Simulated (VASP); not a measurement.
Set up this calculation in VASP 6.6.1, as an ASE script.

| Property | Result |
| --- | --- |
| Task | single point |
| Functional | MS2 |
| Potentials or basis | VASP PAW PBE potentials, release 64 (In_d, Rh_pv) |
| Cutoff | 520 eV |
| k mesh | 8 × 8 × 8 |
| Occupations | gaussian, width 0.01 eV |
| Spin | no spin polarisation |
| Further INCAR settings | ALGO = Normal; EDIFF = 1.00e-06; NBANDS = 28 |

Crystal: InRh2.

```
CELL_PARAMETERS angstrom
0.03892 2.96150 2.84892
2.95974 0.04993 2.83791
2.94953 2.94028 0.06014
ATOMIC_POSITIONS crystal
In 0.00000 0.00000 0.00000
Rh 0.25000 0.25000 0.25000
Rh 0.75000 0.75000 0.75000
```

The cell was built by a generator and needn't be a form met in nature.

The cell isn't the ideal one: cell strained at random at fixed volume.

The input as run:

run.py

```python
from ase import Atoms
from ase.calculators.vasp import Vasp
from ase.dft.bandgap import bandgap

atoms = Atoms(
    ['In', 'Rh', 'Rh'],
    cell=[[0.038924, 2.961498, 2.848919], [2.959741, 0.049931, 2.837912], [2.94953, 2.94028, 0.060142]],
    scaled_positions=[[0.0, 0.0, 0.0], [0.25, 0.25, 0.25], [0.75, 0.75, 0.75]],
    pbc=True,
)
calc = Vasp(
    directory='calc',
    xc='ms2',
    pp='PBE',
    setups='materialsproject',
    prec='Accurate',
    encut=520,
    ediff=1e-06,
    ismear=0,
    sigma=0.01,
    lreal=False,
    lasph=True,
    nelm=80,
    algo='Normal',
    isif=2,
    lwave=False,
    lcharg=False,
    lmixtau=True,
    kpts=[8, 8, 8],
    gamma=True,
    nbands=28,
)
atoms.calc = calc

print('energy (eV):', atoms.get_potential_energy())
print('free energy (eV):', atoms.get_potential_energy(force_consistent=True))
print('forces (eV/A):')
print(atoms.get_forces())
print('stress (eV/A^3, Voigt):', atoms.get_stress())
print('Fermi level (eV):', calc.get_fermi_level())
gap, top, bottom = bandgap(calc)
print('band gap (eV):', gap, 'from (spin, k, band)', top, 'to', bottom)
```

Potentials or basis: VASP PAW PBE potentials, release 64 (In_d, Rh_pv).

Launch:

```bash
$ python run.py
```

Results of the run:

The pressure is 27.4 GPa, the largest force is 0.625 eV/Å and the band gap on the k mesh is none (metal or under the smearing width).

Caveat: the PAW data sets were made with another functional, which shifts forces and pressure a little.

It took 55 min on 1 thread of AMD EPYC 7571, with other jobs on the host, peak memory 0.39 GiB.
